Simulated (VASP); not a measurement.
# AlRh: convergence, energy along a vibration (SMASS = -2)

AlRh, atoms displaced along the mode, 2 atoms in the cell. LDA, energy along a line of displacements; PAW potentials Rh_pv, Al (LDA set). VASP 6.6.1.

Wanted: harmonic frequency within 1 %.

Mode: optical mode at Gamma along [111].

POSCAR of the starting run:
```
AlRh
1.0
    2.9773224700      0.0000000000      0.0000000000
    0.0000000000      2.9773224700      0.0000000000
    0.0000000000      0.0000000000      2.9773224700
Rh Al
1 1
Direct
    0.4967774150      0.4967774150      0.4967774150
    0.0122906898      0.0122906898      0.0122906898

    0.0023986687   0.0023986687   0.0023986687
   -0.0091483367  -0.0091483367  -0.0091483367
```

The series start from k mesh: 7 × 7 × 7; Cutoff (eV): 320; Step along the mode (Å): 0.02; Electronic threshold (eV): 1e-7; Smearing width (eV): 0.15; Precision and projection: Accurate, reciprocal space. Each series keeps the choices made before it, and each single choice may use up half of a tolerance.

## k mesh

| k mesh | Harmonic frequency (THz) | Time (s) |
|---|---|---|
| 3 × 3 × 3 | 7.905 | 6.3 |
| 4 × 4 × 4 | 8.319 | 12 |
| 5 × 5 × 5 | 8.317 | 18 |
| 7 × 7 × 7 | 8.274 | 67 |
| 8 × 8 × 8 | 8.306 | 54 |
| 10 × 10 × 10 | 8.324 | 112 |
| 13 × 13 × 13 (reference) | 8.323 | 206 |

Chosen: 8 × 8 × 8, the loosest value from which every tighter one stays within half of the tolerance.

## Cutoff (eV)

| Cutoff (eV) | Harmonic frequency (THz) | Time (s) |
|---|---|---|
| 180 | 7.707 | 20 |
| 210 | 7.955 | 20 |
| 250 | 8.298 | 27 |
| 290 | 8.292 | 51 |
| 320 | 8.306 | 54 |
| 370 (reference) | 8.3 | 76 |

Chosen: 250.

## Step along the mode (Å)

| Step along the mode (Å) | Harmonic frequency (THz) | Time (s) |
|---|---|---|
| 0.08 | 8.28 | 40 |
| 0.04 | 8.298 | 38 |
| 0.02 | 8.298 | 27 |
| 0.01 (reference) | 8.282 | 33 |

Chosen: 0.08.

## Electronic threshold (eV)

| Electronic threshold (eV) | Harmonic frequency (THz) | Time (s) |
|---|---|---|
| 0.001 | 8.28 | 39 |
| 0.0001 | 8.28 | 41 |
| 1e-5 | 8.28 | 34 |
| 1e-6 | 8.28 | 36 |
| 1e-7 | 8.28 | 40 |
| 1e-8 (reference) | 8.28 | 48 |

Chosen: 0.001.

## Smearing width (eV)

| Smearing width (eV) | Harmonic frequency (THz) | Time (s) |
|---|---|---|
| 0.4 | 8.275 | 37 |
| 0.3 | 8.278 | 37 |
| 0.2 | 8.28 | 34 |
| 0.15 | 8.28 | 39 |
| 0.1 (reference) | 8.277 | 34 |

Chosen: 0.4.

## Precision and projection

| Precision and projection | Harmonic frequency (THz) | Time (s) |
|---|---|---|
| Accurate, reciprocal space | 8.275 | 37 |
| Normal, reciprocal space | 8.273 | 27 |
| Normal, Auto | 8.289 | 31 |

Chosen: Normal, reciprocal space; it saves 10.3 s, which is within the noise of a shared host, so Accurate, reciprocal space would do as well.

## All choices together

| Input | Harmonic frequency (THz) | Time (s) |
|---|---|---|
| defaults on a coarse mesh (naive) | 8.287 | 3.9 |
| chosen settings | 8.273 | 27 |
| reference settings throughout | 8.303 | 344 |

The tolerance is met.

## The input

INCAR:
```
GGA = CA
PREC = Normal
ENCUT = 250
EDIFF = 0.001
ALGO = Normal
LREAL = False
LASPH = True
ISMEAR = 1
SIGMA = 0.4
ISYM = 0
LWAVE = False
LCHARG = False
IBRION = 0
SMASS = -2
POTIM = 1
NSW = 9
NELMIN = 4
KPAR = 2
```

KPOINTS:
```
Automatic mesh
0
Gamma
  8 8 8
  0 0 0
```

POSCAR:
```
AlRh
1.0
    2.9773224700      0.0000000000      0.0000000000
    0.0000000000      2.9773224700      0.0000000000
    0.0000000000      0.0000000000      2.9773224700
Rh Al
1 1
Direct
    0.4871096601      0.4871096601      0.4871096601
    0.0491627591      0.0491627591      0.0491627591

    0.0095946747   0.0095946747   0.0095946747
   -0.0365933468  -0.0365933468  -0.0365933468
```

Commands:
```
cat potpaw_LDA.64/Rh_pv/POTCAR potpaw_LDA.64/Al/POTCAR > POTCAR
mpirun -np 2 vasp_std > vasp.out
```

The naive input happens to agree within the tolerance here, in 3.9 s.

The chosen input took VASP 6.6.1 27 s on 2 cores (Intel Xeon Platinum 8259CL @ 2.50GHz (Skylake/Cascade Lake)), a shared host.

## An input that fails: POTIM multiplies the typed steps tenfold

It runs to its end, but against the starting run it is off by 2858 % in the harmonic frequency.

Changed tags against the starting input:
```
- POTIM = 1
+ POTIM = 10
```
